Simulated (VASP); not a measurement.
Method: r2SCAN meta-GGA, VASP's PBE PAW potentials (set 64) (plane waves; VASP).

VASP ran on this input.

**POSCAR**
```
IrO2
1.0
  4.5035496271   0.0000000000   0.0000000000
  0.0000000000   4.5035496271   0.0000000000
  0.0000000000   0.0000000000   3.1798549986
Ir O
2 4
Cartesian
  0.0000000000   0.0000000000   0.0000000000
  2.2517748135   2.2517748135   1.5899274993
  1.3895528623   1.3895528623   0.0000000000
  3.6413276758   0.8622219513   1.5899274993
  0.8622219513   3.6413276758   1.5899274993
  3.1139967648   3.1139967648   0.0000000000
```

### KPOINTS
```
Automatic mesh
0
Gamma
 6 6 9
0 0 0
```

### INCAR
```
ALGO=Normal
EDIFF=1E-6
EDIFFG=-0.02
ENCUT=520
IBRION=2
ISIF=3
ISMEAR=1
LASPH=.TRUE.
LCHARG=.FALSE.
LMAXMIX=6
LMIXTAU=.TRUE.
LREAL=.FALSE.
LWAVE=.FALSE.
METAGGA=R2SCAN
NELM=100
NSW=60
PREC=Accurate
SIGMA=0.1
SYSTEM=IrO2
```

POTCAR, in this order: Ir O (PBE.64 set). Program: vasp_std.

The resulting files:

### OSZICAR
```
       N       E                     dE             d eps       ncg     rms          rms(c)
DAV:   1     0.384173876591E+03    0.38417E+03   -0.22209E+04  2500   0.172E+03
DAV:   2    -0.933748755355E+02   -0.47755E+03   -0.46771E+03  2545   0.487E+02
DAV:   3    -0.152921047864E+03   -0.59546E+02   -0.58217E+02  3717   0.167E+02
DAV:   4    -0.155218872890E+03   -0.22978E+01   -0.22655E+01  3054   0.317E+01
DAV:   5    -0.155284258406E+03   -0.65386E-01   -0.65184E-01  3272   0.557E+00    0.514E+01
DAV:   6    -0.136154100149E+03    0.19130E+02   -0.44643E+01  3758   0.623E+01    0.256E+01
DAV:   7    -0.133694161816E+03    0.24599E+01   -0.44855E+00  3828   0.226E+01    0.144E+01
DAV:   8    -0.135112973874E+03   -0.14188E+01   -0.95744E-01  2750   0.839E+00    0.234E+00
DAV:   9    -0.133967381015E+03    0.11456E+01   -0.63676E-01  2603   0.763E+00    0.297E-01
DAV:  10    -0.134113840999E+03   -0.14646E+00   -0.85819E-02  3227   0.292E+00    0.280E-01
DAV:  11    -0.134117031069E+03   -0.31901E-02   -0.22374E-03  3226   0.453E-01    0.149E-01
DAV:  12    -0.134116373537E+03    0.65753E-03   -0.14026E-03  2954   0.435E-01    0.477E-02
DAV:  13    -0.134117202419E+03   -0.82888E-03   -0.78064E-04  2713   0.272E-01    0.224E-02
DAV:  14    -0.134117824536E+03   -0.62212E-03   -0.48846E-04  2679   0.243E-01    0.285E-02
DAV:  15    -0.134117873280E+03   -0.48745E-04   -0.26267E-05  3098   0.533E-02    0.113E-02
DAV:  16    -0.134117888567E+03   -0.15287E-04   -0.11159E-05  2835   0.358E-02    0.422E-03
DAV:  17    -0.134117892386E+03   -0.38195E-05   -0.65338E-06  2704   0.255E-02    0.141E-03
DAV:  18    -0.134117894581E+03   -0.21947E-05   -0.45320E-07  1476   0.745E-03    0.922E-04
DAV:  19    -0.134117894663E+03   -0.82220E-07   -0.36242E-08  1422   0.225E-03
   1 F= -.13411789E+03 E0= -.13411821E+03  d E =-.134118E+03
       N       E                     dE             d eps       ncg     rms          rms(c)
DAV:   1    -0.134118650223E+03   -0.75564E-03   -0.10374E-01  2504   0.264E+00    0.280E-01
DAV:   2    -0.134118056747E+03    0.59348E-03   -0.35660E-03  3289   0.496E-01    0.157E-01
DAV:   3    -0.134117853887E+03    0.20286E-03   -0.81103E-04  3165   0.257E-01    0.628E-02
DAV:   4    -0.134117857131E+03   -0.32439E-05   -0.88632E-05  2901   0.977E-02    0.309E-02
DAV:   5    -0.134117834278E+03    0.22853E-04   -0.89671E-05  2602   0.105E-01    0.536E-03
DAV:   6    -0.134117883073E+03   -0.48795E-04   -0.35919E-05  2622   0.740E-02    0.273E-03
DAV:   7    -0.134117885900E+03   -0.28269E-05   -0.29117E-06  1882   0.191E-02    0.197E-03
DAV:   8    -0.134117886348E+03   -0.44805E-06   -0.35621E-07  1371   0.619E-03
   2 F= -.13411789E+03 E0= -.13411821E+03  d E =0.831529E-05
       N       E                     dE             d eps       ncg     rms          rms(c)
DAV:   1    -0.134118236585E+03   -0.35069E-03   -0.27016E-02  2504   0.135E+00    0.143E-01
DAV:   2    -0.134118082270E+03    0.15432E-03   -0.92769E-04  3286   0.253E-01    0.801E-02
DAV:   3    -0.134118031747E+03    0.50522E-04   -0.21070E-04  3152   0.132E-01    0.320E-02
DAV:   4    -0.134118033041E+03   -0.12938E-05   -0.23066E-05  2874   0.499E-02    0.156E-02
DAV:   5    -0.134118028008E+03    0.50331E-05   -0.23019E-05  2573   0.531E-02    0.272E-03
DAV:   6    -0.134118040074E+03   -0.12066E-04   -0.91478E-06  2598   0.372E-02    0.139E-03
DAV:   7    -0.134118040684E+03   -0.60999E-06   -0.74995E-07  1383   0.964E-03
   3 F= -.13411804E+03 E0= -.13411836E+03  d E =-.146020E-03
```

OUTCAR:
```
------------------------ aborting loop because EDIFF is reached ----------------------------------------
  FORCE on cell =-STRESS in cart. coord.  units (eV):
  Direction    XX          YY          ZZ          XY          YZ          ZX
  --------------------------------------------------------------------------------------
  Total        0.0171931      0.0171931     -0.0235923     -0.0000000      0.0000000      0.0000000
  in kB        0.4268308      0.4268308     -0.5856967     -0.0000000      0.0000000      0.0000000
  external PRESSURE =       0.0893216 kB  Pullay stress =       0.0000000 kB
  volume of cell :       64.54
      direct lattice vectors                 reciprocal lattice vectors
     4.506214355  0.000000000  0.000000000     0.221915764 -0.000000000  0.000000000
     0.000000000  4.506214355  0.000000000    -0.000000000  0.221915764  0.000000000
     0.000000000  0.000000000  3.178227461     0.000000000  0.000000000  0.314640790
 POSITION                                       TOTAL-FORCE (eV/Angst)
 -----------------------------------------------------------------------------------
      0.00000      0.00000      0.00000         0.000000     -0.000000      0.000000
      2.25311      2.25311      1.58911         0.000000     -0.000000      0.000000
      1.39076      1.39076      0.00000        -0.008894     -0.008894     -0.000000
      3.64387      0.86234      1.58911        -0.008894      0.008894      0.000000
      0.86234      3.64387      1.58911         0.008894     -0.008894      0.000000
      3.11545      3.11545      0.00000         0.008894      0.008894      0.000000
 -----------------------------------------------------------------------------------
    total drift:                                0.000000      0.000000      0.000000
  FREE ENERGIE OF THE ION-ELECTRON SYSTEM (eV)
  ---------------------------------------------------
  free  energy   TOTEN  =      -134.1180406837 eV

  energy  without entropy=     -134.1189891030  energy(sigma->0) =     -134.11835682

 reached required accuracy - stopping structural energy minimisation
```
(Selected blocks of OUTCAR.)

### CONTCAR
```
IrO2
   1.00000000000000
     4.5062143551882539    0.0000000000000000    0.0000000000000000
     0.0000000000000000    4.5062143551882539    0.0000000000000000
     0.0000000000000000    0.0000000000000000    3.1782274611437269
  Ir              O
     2     4
Direct
     0.0000000000000000    0.0000000000000000    0.0000000000000000
     0.5000000000000000    0.5000000000000000    0.5000000000000000
     0.3086323674272920    0.3086323674272920    0.0000000000000000
     0.8086323674272919    0.1913676325727080    0.5000000000000000
     0.1913676325727080    0.8086323674272919    0.5000000000000000
     0.6913676325727081    0.6913676325727081    0.0000000000000000
```

OUTCAR:
```
 val. band max:        5.6665209599   @ k =   0.3333   0.3333   0.2222

 cond. band min:       5.6978079145   @ k =   0.5000   0.3333   0.1111


 Fermi energy:         5.6967096762

 k-point     1 :       0.0000    0.0000    0.0000
  band No.  band energies     occupation
      1     -16.4648      2.00000
      2     -15.3080      2.00000
      3     -14.2535      2.00000
      4     -14.2535      2.00000
      5      -4.1994      2.00000
      6      -3.9771      2.00000
      7      -2.3196      2.00000
      8      -2.3196      2.00000
      9      -2.2828      2.00000
     10       0.5081      2.00000
     11       0.7878      2.00000
     12       0.7878      2.00000
     13       2.1274      2.00000
     14       2.7830      2.00000
     15       2.7830      2.00000
     16       3.0590      2.00000
     17       3.2559      2.00000
     18       3.2559      2.00000
     19       3.3356      2.00000
     20       3.3447      2.00000
     21       3.5036      2.00000
     22       6.6993     -0.00000
     23       6.9607     -0.00000
     24      10.2153      0.00000
     25      10.4354      0.00000

 k-point     2 :       0.1667    0.0000    0.0000
  band No.  band energies     occupation
      1     -16.3583      2.00000
      2     -15.2937      2.00000
      3     -14.3869      2.00000
      4     -14.3162      2.00000
      5      -3.9234      2.00000
      6      -3.7624      2.00000
      7      -2.2943      2.00000
      8      -2.2806      2.00000
      9      -2.0922      2.00000
     10       0.3374      2.00000
     11       0.4016      2.00000
     12       0.4484      2.00000
     13       1.6271      2.00000
     14       1.9590      2.00000
     15       2.4351      2.00000
     16       3.2210      2.00000
     17       3.3838      2.00000
     18       3.5102      2.00000
     19       3.7277      2.00000
     20       3.8278      2.00000
     21       3.8564      2.00000
     22       6.7324     -0.00000
     23       7.2001     -0.00000
...
```

Unless said otherwise, spin-orbit coupling is left out, though it shifts the bands of the heavy elements here.

The compound is IrO2 in the rutile structure. This run relaxes it. Symmetry was kept, so distortions that lower it aren't found. The start is the result of an earlier pass.
